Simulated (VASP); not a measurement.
Input:

```
BP
1.0
    4.54626     0.00000     0.00000
    0.00000     3.21469     0.00000
    0.00000     0.00000    24.66475
P B
6 6
Cartesian
  1.13656   0.00000  16.35073
  1.13656   0.00000  13.13605
  3.40969   1.60735  14.74341
  1.13656   0.00000   9.92135
  3.40969   1.60735  11.52870
  3.40969   1.60735   8.31402
  2.27313   1.60735  16.35073
  0.00000   0.00000  14.74341
  2.27313   1.60735  13.13605
  0.00000   0.00000  11.52870
  2.27313   1.60735   9.92135
  0.00000   0.00000   8.31402
```

Level of theory: PBE GGA, VASP's PBE PAW potentials (set 64) (plane waves; VASP 6.6.1). Run with PREC = Normal, EDIFF = 1E-5, 450 eV cut-off, 5×6×1 Γ-centred mesh, Gaussian smearing of 0.050 eV, potentials P B.

Task: The ions are relaxed. Give the cell that the relaxation ends in.

Result: 
```
BP
1.0
    4.54626     0.00000     0.00000
    0.00000     3.21469     0.00000
    0.00000     0.00000    24.66475
P B
6 6
Direct
  0.24696   0.00000   0.66846
  0.26147   0.00000   0.53301
  0.76694   0.50000   0.59799
  0.26694   0.00000   0.40201
  0.76147   0.50000   0.46699
  0.74696   0.50000   0.33154
  0.45390   0.50000   0.64881
  0.01017   0.00000   0.59830
  0.51056   0.50000   0.53219
  0.01056   0.00000   0.46781
  0.51017   0.50000   0.40170
  0.95390   0.00000   0.35119
```

Task: How much energy does the relaxation gain?

Result: The energy (σ→0) changes by -129.6 meV/atom, in 18 ionic steps.

The cell is a thin slab with vacuum, built from BP (zinc blende): (110) face.
